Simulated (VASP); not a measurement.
# WSeS in VASP: single point with PBEsol

Aim: the single point of WSeS with PBEsol.

All numbers are computed with VASP 6.6.1; they aren't measurements. Logs are shortened: lines on timing, memory, paths and dates and some standing lists are left out, and cuts for length are marked.

**1. The cell of the first run**

The cell holds a sheet with vacuum, 3 atoms: a = 3.233 Å, b = 3.233 Å, c = 19.227 Å, α = 90.00°, β = 90.00°, γ = 120.00°.

**2. Single point, PBEsol, non-collinear spin, zero start, spin-orbit coupling**

INCAR reads:

```
ALGO = Normal ; DIPOL = 0.5 0.5 0.499
EDIFF = 1E-6 ; ENCUT = 400
GGA = PS ; GGA_COMPAT = False
IDIPOL = 3 ; ISIF = 2
ISMEAR = 0 ; LASPH = True
LCHARG = True ; LDIPOL = True
LMAXMIX = 4 ; LNONCOLLINEAR = True
LORBIT = 11 ; LORBMOM = True
LREAL = False ; LSORBIT = True
LVACPOTAV = True ; LVHAR = True
LWAVE = False ; MAGMOM = 0 0 0 0 0 0 0 0 0
NBANDS = 39 ; NELM = 200
NELMDL = -8 ; PREC = Accurate
SIGMA = 0.03
```

KPOINTS reads:

```
k-points
0
Gamma
  12 12 1
```

POSCAR reads:

```
WSeS
1.0
    3.2330497283      0.0000000000      0.0000000000
   -1.6165248641      2.7999031964      0.0000000000
    0.0000000000      0.0000000000     19.2273926704
S W Se
1 1 1
Direct
    0.6666666667      0.3333333333      0.4160730546
    0.3333333333      0.6666666667      0.4956530973
    0.6666666667      0.3333333333      0.5839269454
```

Potentials or basis: VASP PAW PBE potentials, release 64 (S, W_sv, Se).

The run is started by

```bash
cat potpaw_PBE.64/S/POTCAR potpaw_PBE.64/W_sv/POTCAR potpaw_PBE.64/Se/POTCAR > POTCAR
mpirun -np 1 vasp_ncl > vasp.out
```

OUTCAR:

```text
EDIFF = 1E-6
   ENCUT = 400
   GGA = PS
   ISIF = 2
   ISMEAR = 0
   LASPH = True
   LNONCOLLINEAR = True
   LORBIT = 11
   LREAL = False
   LSORBIT = True
   NELM = 200
   NELMDL = -8
   PREC = Accurate

 ion  position               nearest neighbor table
   1  0.667  0.333  0.416-   2 2.41   2 2.41   2 2.41
   2  0.333  0.667  0.496-   1 2.41   1 2.41   1 2.41   3 2.52   3 2.52   3 2.52
   3  0.667  0.333  0.584-   2 2.52   2 2.52   2 2.52

  LATTYP: Found a hexagonal cell.
 ALAT       =     3.2330497283
 C/A-ratio  =     5.9471379305

  Lattice vectors:

 A1 = (   3.2330497283,   0.0000000000,   0.0000000000)
 A2 = (  -1.6165248641,   2.7999031964,   0.0000000000)
 A3 = (   0.0000000000,   0.0000000000,  19.2273926704)

Analysis of symmetry for initial positions (statically):
=====================================================================
 Subroutine PRICEL returns:
 Original cell was already a primitive cell.

 Routine SETGRP: Setting up the symmetry group for a
 hexagonal supercell.

 Subroutine GETGRP returns: Found  6 space group operations
 (whereof  6 operations were pure point group operations)
 out of a pool of 24 trial point group operations.

The static configuration has the point symmetry C_3v.

Analysis of symmetry for dynamics (positions and initial velocities):
=====================================================================
 Subroutine PRICEL returns:
 Original cell was already a primitive cell.

 Routine SETGRP: Setting up the symmetry group for a
 hexagonal supercell.

 Subroutine GETGRP returns: Found  6 space group operations
 (whereof  6 operations were pure point group operations)
 out of a pool of 24 trial point group operations.

The dynamic configuration has the point symmetry C_3v.

Analysis of structural, dynamic, and magnetic symmetry:
=====================================================================
 Subroutine PRICEL returns:
 Original cell was already a primitive cell.

 Routine SETGRP: Setting up the symmetry group for a
 hexagonal supercell.

 Subroutine GETGRP returns: Found  6 space group operations
 (whereof  6 operations were pure point group operations)
 out of a pool of 24 trial point group operations.

The overall configuration has the point symmetry C_3v.

 Subroutine INISYM returns: Found  6 space group operations
 (whereof  6 operations are pure point group operations),
 and found     1 'primitive' translations

----------------------------------------------------------------------------------------

                                     Primitive cell

  volume of cell :     174.0507

  direct lattice vectors                    reciprocal lattice vectors
     3.233049728  0.000000000  0.000000000     0.309305481  0.178577602  0.000000000
    -1.616524864  2.799903196  0.000000000     0.000000000  0.357155205  0.000000000
     0.000000000  0.000000000 19.227392670     0.000000000  0.000000000  0.052009132

  length of vectors
     3.233049728  3.233049728 19.227392670     0.357155205  0.357155205  0.052009132

  position of ions in fractional coordinates (direct lattice)
     0.666666667  0.333333333  0.416073055
     0.333333333  0.666666667  0.495653097
     0.666666667  0.333333333  0.583926945

  ion indices of the primitive-cell ions
   primitive index   ion index
                 1           1
                 2           2
                 3           3

----------------------------------------------------------------------------------------

 KPOINTS: k-points

Automatic generation of k-mesh.
 Grid dimensions read from file:
 generate k-points for:   12   12    1

 Generating k-lattice:

  Cartesian coordinates                     Fractional coordinates (reciprocal lattice)
     0.025775457  0.014881467  0.000000000     0.083333333  0.000000000  0.000000000
     0.000000000  0.029762934  0.000000000     0.000000000  0.083333333  0.000000000
     0.000000000  0.000000000  0.052009132     0.000000000  0.000000000  1.000000000

  Length of vectors
     0.029762934  0.029762934  0.052009132
[... 101 lines left out ...]
  ---------------------------------------------------
  ext. energy  EPLUGINS =         0.00000000
  ---------------------------------------------------
  free energy    TOTEN  =       -24.99605914 eV

  energy without entropy =      -24.99605914  energy(sigma->0) =      -24.99605914

 E-fermi :  -1.3024     XC(G=0):  -4.1048

 val. band max:       -1.4236210843   @ k =   0.3333   0.3333   0.0000
 cond. band min:       0.0280280146   @ k =   0.3333   0.3333   0.0000
 fundamental gap:      1.4516490988
 Fermi energy:        -1.3023834954

 k-point     1 :       0.0000    0.0000    0.0000
  band No.  band energies     occupation
      1     -75.5833      1.00000
      2     -75.5833      1.00000
      3     -45.6541      1.00000
      4     -45.6541      1.00000
      5     -37.0221      1.00000
      6     -37.0221      1.00000
[... 973 lines left out ...]
     37       5.5313      0.00000
     38       5.5875      0.00000

 [... further k-points ...]

 [bands above 38 left out]

------------------------ aborting loop because EDIFF is reached ----------------------------------------

  FORCE on cell =-STRESS in cart. coord.  units (eV):
  Direction    XX          YY          ZZ          XY          YZ          ZX
  --------------------------------------------------------------------------------------
  -------------------------------------------------------------------------------------
  Total       -0.6578267     -0.6578267     -0.0179888     -0.0000000      0.0000000     -0.0000000
  in kB       -6.0554483     -6.0554483     -0.1655913     -0.0000000      0.0000000     -0.0000000
  external PRESSURE =      -4.0921626 kB  Pullay stress =       0.0000000 kB

 VOLUME and BASIS-vectors are now :
 -----------------------------------------------------------------------------
  energy-cutoff  :      400.00
  volume of cell :      174.05
      direct lattice vectors                 reciprocal lattice vectors
     3.233049728  0.000000000  0.000000000     0.309305481  0.178577602  0.000000000
    -1.616524864  2.799903196  0.000000000     0.000000000  0.357155205  0.000000000
     0.000000000  0.000000000 19.227392670     0.000000000  0.000000000  0.052009132

 POSITION                                       TOTAL-FORCE (eV/Angst)
 -----------------------------------------------------------------------------------
      1.61652      0.93330      8.00000         0.000000      0.000000      0.065512
     -0.00000      1.86660      9.53012        -0.000000      0.000000     -0.129556
      1.61652      0.93330     11.22739         0.000000     -0.000000      0.064044
 -----------------------------------------------------------------------------------
    total drift:                               -0.000000      0.000000      0.000482

  FREE ENERGIE OF THE ION-ELECTRON SYSTEM (eV)
  ---------------------------------------------------
  free  energy   TOTEN  =       -24.9960591412 eV

  energy  without entropy=      -24.9960591412  energy(sigma->0) =      -24.99605914

 vacuum level on the upper side and lower side of the slab         3.491         4.164

 orbital moment (x)

 # of ion     p       d       tot
 ----------------------------------------
  1        -0.000   0.000  -0.000
  2        -0.000  -0.000  -0.000
  3         0.000  -0.000   0.000
 ----------------------------------------
           -0.000  -0.000  -0.000

 orbital moment (y)

 # of ion     p       d       tot
 ----------------------------------------
  1         0.000   0.000   0.000
  2         0.000  -0.000  -0.000
  3         0.000  -0.000  -0.000
 ----------------------------------------
            0.000  -0.000  -0.000

 orbital moment (z)

 # of ion     p       d       tot
 ----------------------------------------
  1         0.000   0.000   0.000
  2         0.000   0.000   0.000
  3         0.000  -0.000  -0.000
 ----------------------------------------
            0.000   0.000   0.000

 Spin-Orbit-Coupling matrix elements

 Ion:    1  E_soc:     -0.0029391
 l=   1
     0.0000000    -0.0004656    -0.0005384
    -0.0004656     0.0000000    -0.0004656
    -0.0005384    -0.0004656     0.0000000
 l=   2
     0.0000000     0.0000000     0.0000000     0.0000000     0.0000000
     0.0000000     0.0000000     0.0000000     0.0000000     0.0000000
     0.0000000     0.0000000     0.0000000     0.0000000     0.0000000
     0.0000000     0.0000000     0.0000000     0.0000000     0.0000000
     0.0000000     0.0000000     0.0000000     0.0000000     0.0000000
 l=   3
     0.0000000     0.0000000     0.0000000     0.0000000     0.0000000     0.0000000     0.0000000
     0.0000000     0.0000000     0.0000000     0.0000000     0.0000000     0.0000000     0.0000000
     0.0000000     0.0000000     0.0000000     0.0000000     0.0000000     0.0000000     0.0000000
     0.0000000     0.0000000     0.0000000     0.0000000     0.0000000     0.0000000     0.0000000
[... 29 lines left out ...]
 l=   2
     0.0000000     0.0000063     0.0000000     0.0000063     0.0000024
     0.0000063     0.0000000     0.0000044     0.0000143     0.0000063
     0.0000000     0.0000044     0.0000000     0.0000044     0.0000000
     0.0000063     0.0000143     0.0000044     0.0000000     0.0000063
     0.0000024     0.0000063     0.0000000     0.0000063     0.0000000
 l=   3
     0.0000000     0.0000000     0.0000000     0.0000000     0.0000000     0.0000000     0.0000000
     0.0000000     0.0000000     0.0000000     0.0000000     0.0000000     0.0000000     0.0000000
     0.0000000     0.0000000     0.0000000     0.0000000     0.0000000     0.0000000     0.0000000
     0.0000000     0.0000000     0.0000000     0.0000000     0.0000000     0.0000000     0.0000000
     0.0000000     0.0000000     0.0000000     0.0000000     0.0000000     0.0000000     0.0000000
     0.0000000     0.0000000     0.0000000     0.0000000     0.0000000     0.0000000     0.0000000
     0.0000000     0.0000000     0.0000000     0.0000000     0.0000000     0.0000000     0.0000000

 total charge

# of ion       s       p       d       tot
------------------------------------------
    1        1.350   2.339   0.000   3.689
    2        2.318   6.310   3.402  12.030
    3        1.477   2.356   0.072   3.904
--------------------------------------------------
tot          5.144  11.005   3.474  19.623

 magnetization (x)

# of ion       s       p       d       tot
------------------------------------------
    1        0.000   0.000   0.000   0.000
    2        0.000   0.000  -0.000  -0.000
    3       -0.000   0.000  -0.000  -0.000
--------------------------------------------------
tot         -0.000   0.000  -0.000   0.000

 magnetization (y)

# of ion       s       p       d       tot
------------------------------------------
    1        0.000   0.000   0.000   0.000
    2        0.000   0.000   0.000   0.000
    3        0.000   0.000   0.000   0.000
--------------------------------------------------
tot          0.000   0.000   0.000   0.000

 magnetization (z)

# of ion       s       p       d       tot
------------------------------------------
    1        0.000   0.000   0.000   0.000
    2        0.000   0.000  -0.000  -0.000
    3        0.000   0.000   0.000   0.000
--------------------------------------------------
tot          0.000   0.000  -0.000  -0.000
```

Run time: 13 min. Hardware: 1 thread of Oxide Virtual Turin-like, shared host; peak memory 0.63 GiB.

What came out:

| Quantity | Value |
| --- | --- |
| Free energy | -24.9961 eV |
| Largest force | 0.130 eV/Å |
| Net moment | 0.00 μB per cell |
| Valence electrons inside the program's atomic spheres | S 3.69; W 12.03; Se 3.90 |

Forces on the atoms (eV/Å):
```
S    0.000  0.000  0.066
W    0.000  0.000 -0.130
Se   0.000  0.000  0.064
```

Moments on the atoms (μB; x, y, z):
```
S   0.00 0.00 0.00
W   0.00 0.00 0.00
Se  0.00 0.00 0.00
```

Caveat: the PAW data sets were made with another functional, which shifts forces and pressure a little.
